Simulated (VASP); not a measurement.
These are PBEsol GGA, VASP's PBE PAW potentials (set 64) (plane waves; VASP) values and carry that method's errors.

VASP ran on this input.

### KPOINTS
```
Automatic mesh
0
Gamma
4 4 4
0 0 0
```

POSCAR:
```
CsSnBr3
1
    5.7250691034     0.0000000000     0.0000000000
   -0.0000000000     5.7250691034     0.0000000000
    0.0000000000    -0.0000000000     5.7250691034
Cs Sn Br
1 1 3
Direct
  0.0000000000   0.0000000000   0.0000000000
  0.5000000000   0.5000000000   0.5000000000
  0.5000000000   0.0000000000   0.5000000000
  0.0000000000   0.5000000000   0.5000000000
  0.5000000000   0.5000000000   0.0000000000
```

**INCAR**
```
SYSTEM = CsSnBr3
PREC = Accurate
ENCUT = 400
EDIFF = 1E-6
NELM = 100
ALGO = Normal
LREAL = .FALSE.
LASPH = .TRUE.
ISMEAR = 0
SIGMA = 0.05
GGA = PS
LMAXMIX = 4
LWAVE = .FALSE.
LCHARG = .FALSE.
IBRION = 2
ISIF = 3
NSW = 60
EDIFFG = -0.02
```

POTCAR, in this order: Cs_sv Sn_d Br (PBE.64 set). Program: vasp_std.

Output

**OSZICAR**
```
       N       E                     dE             d eps       ncg     rms          rms(c)
DAV:   1     0.362495975754E+03    0.36250E+03   -0.16956E+04   520   0.137E+03
DAV:   2     0.289545086062E+02   -0.33354E+03   -0.32577E+03   642   0.315E+02
DAV:   3    -0.156061310088E+02   -0.44561E+02   -0.43470E+02   620   0.129E+02
DAV:   4    -0.170820053739E+02   -0.14759E+01   -0.14716E+01   646   0.279E+01
DAV:   5    -0.171158079273E+02   -0.33803E-01   -0.33765E-01   662   0.397E+00    0.587E+00
DAV:   6    -0.167597826353E+02    0.35603E+00   -0.71120E-01   746   0.505E+00    0.333E+00
DAV:   7    -0.167311644100E+02    0.28618E-01   -0.32329E-01   704   0.280E+00    0.967E-01
DAV:   8    -0.167345615814E+02   -0.33972E-02   -0.41722E-02   624   0.153E+00    0.151E-01
DAV:   9    -0.167345268782E+02    0.34703E-04   -0.39713E-03   724   0.474E-01    0.685E-02
DAV:  10    -0.167348371133E+02   -0.31024E-03   -0.61775E-04   608   0.131E-01    0.401E-02
DAV:  11    -0.167348587205E+02   -0.21607E-04   -0.15253E-04   712   0.913E-02    0.111E-02
DAV:  12    -0.167348615350E+02   -0.28145E-05   -0.17025E-05   670   0.261E-02    0.110E-02
DAV:  13    -0.167348616195E+02   -0.84533E-07   -0.61353E-07   386   0.573E-03
   1 F= -.16734862E+02 E0= -.16734509E+02  d E =-.167349E+02
       N       E                     dE             d eps       ncg     rms          rms(c)
DAV:   1    -0.169065300671E+02   -0.17167E+00   -0.35130E+00   692   0.177E+01    0.207E+00
DAV:   2    -0.167752501140E+02    0.13128E+00   -0.23279E-01   654   0.424E+00    0.858E-01
DAV:   3    -0.167468975137E+02    0.28353E-01   -0.10203E-01   692   0.265E+00    0.340E-01
DAV:   4    -0.167462362669E+02    0.66125E-03   -0.18810E-03   552   0.307E-01    0.271E-01
DAV:   5    -0.167456806206E+02    0.55565E-03   -0.96667E-04   702   0.248E-01    0.567E-02
DAV:   6    -0.167456648167E+02    0.15804E-04   -0.11432E-04   584   0.110E-01    0.113E-02
DAV:   7    -0.167456645674E+02    0.24934E-06   -0.57935E-06   636   0.183E-02
   2 F= -.16745665E+02 E0= -.16745657E+02  d E =-.108029E-01
       N       E                     dE             d eps       ncg     rms          rms(c)
DAV:   1    -0.167620021948E+02   -0.16337E-01   -0.34370E-01   690   0.542E+00    0.653E-01
DAV:   2    -0.167490721435E+02    0.12930E-01   -0.23028E-02   654   0.140E+00    0.270E-01
DAV:   3    -0.167463058097E+02    0.27663E-02   -0.99833E-03   686   0.816E-01    0.101E-01
DAV:   4    -0.167462307154E+02    0.75094E-04   -0.18097E-04   540   0.947E-02    0.777E-02
DAV:   5    -0.167461730294E+02    0.57686E-04   -0.89048E-05   688   0.749E-02    0.175E-02
DAV:   6    -0.167461706065E+02    0.24229E-05   -0.10701E-05   572   0.337E-02    0.301E-03
DAV:   7    -0.167461703344E+02    0.27211E-06   -0.43355E-07   322   0.509E-03
   3 F= -.16746170E+02 E0= -.16746169E+02  d E =-.113087E-01
```

**OUTCAR**
```
------------------------ aborting loop because EDIFF is reached ----------------------------------------
  FORCE on cell =-STRESS in cart. coord.  units (eV):
  Direction    XX          YY          ZZ          XY          YZ          ZX
  --------------------------------------------------------------------------------------
  Total       -0.0205098     -0.0205098     -0.0205098     -0.0000000     -0.0000000      0.0000000
  in kB       -0.1700383     -0.1700383     -0.1700383     -0.0000000     -0.0000000      0.0000000
  external PRESSURE =      -0.1700383 kB  Pullay stress =       0.0000000 kB
  volume of cell :      193.25
      direct lattice vectors                 reciprocal lattice vectors
     5.781511821 -0.000000000  0.000000000     0.172965140  0.000000000 -0.000000000
    -0.000000000  5.781511821 -0.000000000     0.000000000  0.172965140  0.000000000
     0.000000000 -0.000000000  5.781511821    -0.000000000  0.000000000  0.172965140
  FREE ENERGIE OF THE ION-ELECTRON SYSTEM (eV)
  ---------------------------------------------------
  free  energy   TOTEN  =       -16.7461703344 eV

  energy  without entropy=      -16.7461677631  energy(sigma->0) =      -16.74616905

 reached required accuracy - stopping structural energy minimisation
```
(Selected blocks of OUTCAR.)

**CONTCAR**
```
CsSnBr3
   1.00000000000000
     5.7815118209083538   -0.0000000000000000    0.0000000000000000
    -0.0000000000000000    5.7815118209083538   -0.0000000000000000
     0.0000000000000000   -0.0000000000000000    5.7815118209083538
  Cs              Sn              Br
     1     1     3
Direct
     0.0000000000000000    0.0000000000000000    0.0000000000000000
     0.5000000000000000    0.5000000000000000    0.5000000000000000
     0.5000000000000000    0.0000000000000000    0.5000000000000000
     0.0000000000000000    0.5000000000000000    0.5000000000000000
     0.5000000000000000    0.5000000000000000    0.0000000000000000
```

File OUTCAR:
```
 val. band max:        2.4391529239   @ k =   0.5000   0.5000   0.5000

 cond. band min:       2.6916777316   @ k =   0.5000   0.5000   0.5000


 Fermi energy:         2.5603295965

 k-point     1 :       0.0000    0.0000    0.0000
  band No.  band energies     occupation
      1     -19.9513      2.00000
      2     -19.7941      2.00000
      3     -19.7941      2.00000
      4     -19.7588      2.00000
      5     -19.7588      2.00000
      6     -19.7588      2.00000
      7     -13.4751      2.00000
      8     -12.8925      2.00000
      9     -12.8925      2.00000
     10      -6.7415      2.00000
     11      -6.7415      2.00000
     12      -6.7415      2.00000
     13      -4.0035      2.00000
     14      -3.1268      2.00000
     15      -3.1268      2.00000
     16      -3.1268      2.00000
     17      -0.7920      2.00000
     18      -0.7920      2.00000
     19      -0.7920      2.00000
     20      -0.6435      2.00000
     21      -0.6435      2.00000
     22      -0.6435      2.00000
     23       4.3798      0.00000
     24       5.4147      0.00000
     25       5.4147      0.00000
     26       6.0552      0.00000

 k-point     2 :       0.2500    0.0000    0.0000
  band No.  band energies     occupation
      1     -19.9506      2.00000
      2     -19.7941      2.00000
      3     -19.7903      2.00000
      4     -19.7589      2.00000
      5     -19.7589      2.00000
      6     -19.7588      2.00000
      7     -13.4122      2.00000
      8     -12.9757      2.00000
      9     -12.8913      2.00000
     10      -6.7328      2.00000
     11      -6.7328      2.00000
     12      -6.7320      2.00000
     13      -4.8072      2.00000
     14      -3.0812      2.00000
     15      -3.0812      2.00000
     16      -1.9508      2.00000
     17      -0.8788      2.00000
     18      -0.8788      2.00000
     19      -0.8705      2.00000
     20      -0.7180      2.00000
     21      -0.7180      2.00000
     22      -0.5214      2.00000
...
```

Energy and stress use the plane-wave basis of the starting cell. Unless said otherwise, spin-orbit coupling is left out, though it shifts the bands of the heavy elements here.

The structure comes from a computed database's CsSnBr3 entry (Pm-3m); how it stands against other phases isn't given here. This run relaxes it. Symmetry was kept, so distortions that lower it aren't found. The start is the result of an earlier pass.
